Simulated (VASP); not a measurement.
OSZICAR of a VASP run on NbC (rock salt):

**OSZICAR**
```
       N       E                     dE             d eps       ncg     rms          rms(c)
DAV:   1     0.129597566401E+03    0.12960E+03   -0.94094E+03  2496   0.145E+03
DAV:   2    -0.358298972106E+02   -0.16543E+03   -0.15861E+03  2844   0.503E+02
DAV:   3    -0.454165081330E+02   -0.95866E+01   -0.89967E+01  3760   0.964E+01
DAV:   4    -0.460410788665E+02   -0.62457E+00   -0.61909E+00  3836   0.241E+01
DAV:   5    -0.460636628108E+02   -0.22584E-01   -0.22166E-01  3916   0.377E+00    0.138E+01
DAV:   6    -0.353723584931E+02    0.10691E+02   -0.15538E+01  3988   0.475E+01    0.323E+00
DAV:   7    -0.359895067308E+02   -0.61715E+00   -0.61919E-01  3424   0.105E+01    0.145E+00
DAV:   8    -0.358863656676E+02    0.10314E+00   -0.30260E-01  3152   0.678E+00    0.934E-01
DAV:   9    -0.360390045169E+02   -0.15264E+00   -0.20323E-01  2700   0.485E+00    0.258E-01
DAV:  10    -0.360565968461E+02   -0.17592E-01   -0.23877E-02  2852   0.165E+00    0.209E-01
DAV:  11    -0.360559587891E+02    0.63806E-03   -0.36904E-03  3508   0.545E-01    0.125E-01
DAV:  12    -0.360559850001E+02   -0.26211E-04   -0.51741E-04  3412   0.340E-01    0.380E-02
DAV:  13    -0.360567302548E+02   -0.74525E-03   -0.35515E-04  2704   0.218E-01    0.170E-02
DAV:  14    -0.360568635879E+02   -0.13333E-03   -0.13026E-04  3060   0.120E-01    0.140E-02
DAV:  15    -0.360568714909E+02   -0.79030E-05   -0.19942E-05  3920   0.403E-02    0.164E-02
DAV:  16    -0.360568668379E+02    0.46530E-05   -0.58318E-06  3124   0.227E-02    0.841E-03
DAV:  17    -0.360568687138E+02   -0.18759E-05   -0.61394E-06  3916   0.311E-02    0.281E-03
DAV:  18    -0.360568676200E+02    0.10937E-05   -0.10722E-06  3864   0.113E-02    0.102E-03
DAV:  19    -0.360568678360E+02   -0.21600E-06   -0.34143E-08  1532   0.205E-03    0.949E-04
DAV:  20    -0.360568661518E+02    0.16843E-05   -0.12548E-07  1616   0.351E-03    0.657E-04
DAV:  21    -0.360568668527E+02   -0.70091E-06   -0.19547E-08  1440   0.188E-03    0.290E-04
DAV:  22    -0.360568667226E+02    0.13009E-06   -0.66797E-09  1424   0.123E-03    0.165E-04
DAV:  23    -0.360568667043E+02    0.18229E-07   -0.43778E-09  1428   0.760E-04
   1 F= -.36056867E+02 E0= -.36056612E+02  d E =-.763556E-03
```

**Question.** Which electronic solver shows in the log?

**Answer.** It is blocked Davidson (ALGO = Normal, or the opening steps of other solvers). The INCAR had ALGO = Normal.

**Question.** Can the final energy be trusted as converged?

**Answer.** The calculation finished and met its thresholds. It stopped with EDIFF = 1E-7, NELM = 100 (r2SCAN meta-GGA, plane waves, VASP's PBE PAW potentials (set 64)).

The compound is NbC in the rock salt structure. This cell is one point of a volume scan, at 1.03 of the reference volume. The electron count is odd and the run is not spin-polarised, which forces a metal. VASP warned that the highest band is occupied, so more bands are needed.
